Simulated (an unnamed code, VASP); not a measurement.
# Cross-check of Ta16N (N/Ta(110)) between VASP and the unnamed code, part 3 of 3

Wanted: the spread between two codes on one cell, functional and k mesh. Of the first pair: The structure shown is the start of the unnamed-code relaxation below; VASP solves that cell, so the two are compared at the walk's first step.

VASP 6.6.1 and the unnamed code.

So far. Step 4 (Differences): The forces differ by 4.1 meV/Å r.m.s., which is 0.4 % of the r.m.s. force of 0.977 eV/Å (both taken over all components). Where the cell holds vacuum, a pressure given here is an average over it and none of the material. Step 5 (unnamed code: relaxation, PBE): This is the run of step 2 again, met here at its other cell.

### 6. VASP: single point, PBE, relaxed atoms in a fixed cell, pair 2

Level of this step: PBE; plane waves and PAW (Ta_pv, N) (VASP).

The same cell, functional, mesh and smearing now go to VASP, with its own data sets.

INCAR

```
SYSTEM = Ta16N
PREC = Accurate
ENCUT = 520
EDIFF = 1E-06
NELM = 120
ISMEAR = -1
SIGMA = 0.1
LREAL = .FALSE.
ALGO = Normal
GGA = PE
NBANDS = 112
LASPH = .TRUE.
LORBIT = 11
LWAVE = .FALSE.
LCHARG = .FALSE.
ISIF = 2
LDIPOL = .TRUE.
IDIPOL = 3
DIPOL = 0.5 0.5 0.476
LVHAR = .TRUE.
GGA_COMPAT = .FALSE.
NELMDL = -8
KPAR = 4
```

POSCAR

```
Ta16N
1.0
    4.6810468914     -3.3100000000      0.0000000000
    4.6810468914      3.3100000000      0.0000000000
    0.0000000000      0.0000000000     26.8379827710
Ta N
16 1
Direct
    0.0000000000      0.0000000000      0.3353456210
    0.2500000000      0.2500000000      0.4225549865
    0.9974973314      0.9974973314      0.5106720193
    0.2284979897      0.2284979897      0.5990150760
    0.0000000000      0.5000000000      0.3353456210
    0.2500000000      0.7500000000      0.4225549865
    0.9987375046      0.4959207775      0.5104185364
    0.2490155055      0.7284822973      0.5970086370
    0.5000000000      0.0000000000      0.3353456210
    0.7500000000      0.2500000000      0.4225549865
    0.4959207775      0.9987375046      0.5104185364
    0.7284822973      0.2490155055      0.5970086370
    0.5000000000      0.5000000000      0.3353456210
    0.7500000000      0.7500000000      0.4225549865
    0.4981721299      0.4981721299      0.5081945012
    0.7454938807      0.7454938807      0.5915427170
    0.4149670399      0.4149670399      0.6350677872
```

KPOINTS

```
Automatic mesh
0
Gamma
6 6 1
0 0 0
```

PAW data sets: Ta_pv and N (PBE family, release 64).

Started as:

```
> mpirun -np 4 vasp_std
```

The program printed:

```text
[banner, memory and clock lines left out]
running    4 mpi-ranks, on    1 nodes
[...]
[... a notice as in an earlier step ...]

 LDA part: xc-table for (Slater+PW92), standard interpolation
 POSCAR, INCAR and KPOINTS ok, starting setup
[...]
entering main loop
       N       E                     dE             d eps       ncg     rms          rms(c)
DAV:   1     0.161930445658E+04    0.16193E+04   -0.10008E+05  3688   0.141E+03
DAV:   2    -0.113802112568E+03   -0.17331E+04   -0.16962E+04  3384   0.386E+02
DAV:   3    -0.203047535060E+03   -0.89245E+02   -0.85253E+02  3656   0.735E+01
DAV:   4    -0.207638131440E+03   -0.45906E+01   -0.44923E+01  3792   0.141E+01
[...]
DAV:  37    -0.190820181651E+03   -0.76987E-05   -0.43974E-07  2152   0.111E-03    0.343E-04
DAV:  38    -0.190820184360E+03   -0.27095E-05   -0.12672E-07  1976   0.601E-04    0.212E-04
DAV:  39    -0.190820185269E+03   -0.90932E-06   -0.53483E-08  1784   0.421E-04
   1 F= -.19082019E+03 E0= -.19047528E+03  d E =-.689816E+00
```

From OUTCAR (step 6):

```text
  Total       -4.2555800     -7.9972044     -3.7646797      0.0000000      0.0000000     -0.0373561
  in kB       -8.1981997    -15.4062849     -7.2525004      0.0000000      0.0000000     -0.0719649
  external PRESSURE =     -10.2856617 kB  Pullay stress =       0.0000000 kB

 POSITION                                       TOTAL-FORCE (eV/Angst)
 -----------------------------------------------------------------------------------
      0.00000      0.00000      9.00000         0.045647      0.000000      0.388283
      2.34052      0.00000     11.34052        -0.113613      0.000000     -0.314788
      9.33866      0.00000     13.70541         0.001858      0.000000      0.002297
      2.13922      0.00000     16.07636        -0.060888      0.000000     -0.028627
      2.34052      1.65500      9.00000         0.000771      0.055782      0.400343
      4.68105      1.65500     11.34052         0.026664      0.031366     -0.445606
      6.99657     -1.66432     13.69860        -0.001371     -0.009224      0.002360
      4.57571      1.58704     16.02251         0.024765      0.047077     -0.012206
      2.34052     -1.65500      9.00000         0.000771     -0.055782      0.400343
      4.68105     -1.65500     11.34052         0.026664     -0.031366     -0.445606
      6.99657      1.66432     13.69860        -0.001371      0.009224      0.002360
      4.57571     -1.58704     16.02251         0.024765     -0.047077     -0.012206
      4.68105      0.00000      9.00000        -0.030047      0.000000      0.461210
      7.02157      0.00000     11.34052         0.047813      0.000000     -0.473254
[...]
-----------------------------------------------------------------------------------
    total drift:                               -0.000543      0.000000      0.000037

  FREE ENERGIE OF THE ION-ELECTRON SYSTEM (eV)
  ---------------------------------------------------
  free  energy   TOTEN  =      -190.8201852694 eV

  energy  without entropy=     -190.1303692270  energy(sigma->0) =     -190.47527725

[... 2 parts as in an earlier step ...]

[... 1 further part left out ...]
[key lines of the parts left out:]
E-fermi :  -0.9550
```

### 7. Comparison

What differs besides the data sets and the points named for the pairs above, as far as they apply: the data sets hold 213 valence electrons in the unnamed code (on its PAW soft_1 files) and 181 in VASP. Total energies have different zeros and are not compared.

The two programs side by side:

```
                                   quantity  unnamed  VASP  difference
 work function, lower of the two faces (eV)    4.74  4.75        0.00
work function, higher of the two faces (eV)    4.78  4.78        0.00
```

Forces on 10 of the 17 atoms, those with the largest forces and the largest differences (eV/Å; atoms numbered as in POSCAR):

```
atom        unnamed x, y, z           VASP x, y, z
 Ta1    0.046, 0.000, 0.390    0.046, 0.000, 0.388
 Ta4    0.007, 0.000, 0.003  -0.061, 0.000, -0.029
 Ta5    0.001, 0.056, 0.402    0.001, 0.056, 0.400
 Ta6   0.027, 0.031, -0.440   0.027, 0.031, -0.446
 Ta8  -0.002, -0.004, 0.014   0.025, 0.047, -0.012
 Ta9   0.001, -0.056, 0.402   0.001, -0.056, 0.400
Ta10  0.027, -0.031, -0.440  0.027, -0.031, -0.446
Ta13   -0.030, 0.000, 0.463   -0.030, 0.000, 0.461
Ta14   0.048, 0.000, -0.467   0.048, 0.000, -0.473
 N17   0.005, 0.000, -0.013    0.019, 0.000, 0.081
```

The forces differ by 21 meV/Å r.m.s., which is 12.6 % of the r.m.s. force of 0.169 eV/Å (both taken over all components). Where the cell holds vacuum, a pressure given here is an average over it and none of the material.

### 8. Summary of results

- r.m.s. force difference (single point, PBE, start cell, pair 1): 0.42 % of the r.m.s. force
- r.m.s. force difference (single point, PBE, relaxed atoms in a fixed cell, pair 2): 21 meV/Å

The r.m.s. force difference is 21 meV/Å (single point, PBE, relaxed atoms in a fixed cell, pair 2), beyond the 12 meV/Å picked in this series as the mark of a large difference. The data sets hold unlike numbers of valence electrons (213 in the unnamed code and 181 in VASP), so part of the differences may come from the potentials. What causes the difference of the single point, PBE, relaxed atoms in a fixed cell, pair 2 pair stays open here. Such differences can come from data sets, numerical settings and the points named under the comparisons, not from the functional's error against experiment.

[Lines on the potential files, build, host, timing and source positions are cut from VASP's logs without a mark.]

[Logs are printed without paths, hosts, clocks, repeated set-up lines and the standing remarks that a program may print on its own settings, such as how far it seeks lower states.]

[Hosts, paths, dates, database ids (printed as entryN), source tags and the programs' standing remarks are cut or masked in the printed files.]

[VASP runs that did not converge can be left out without a line of their own.]
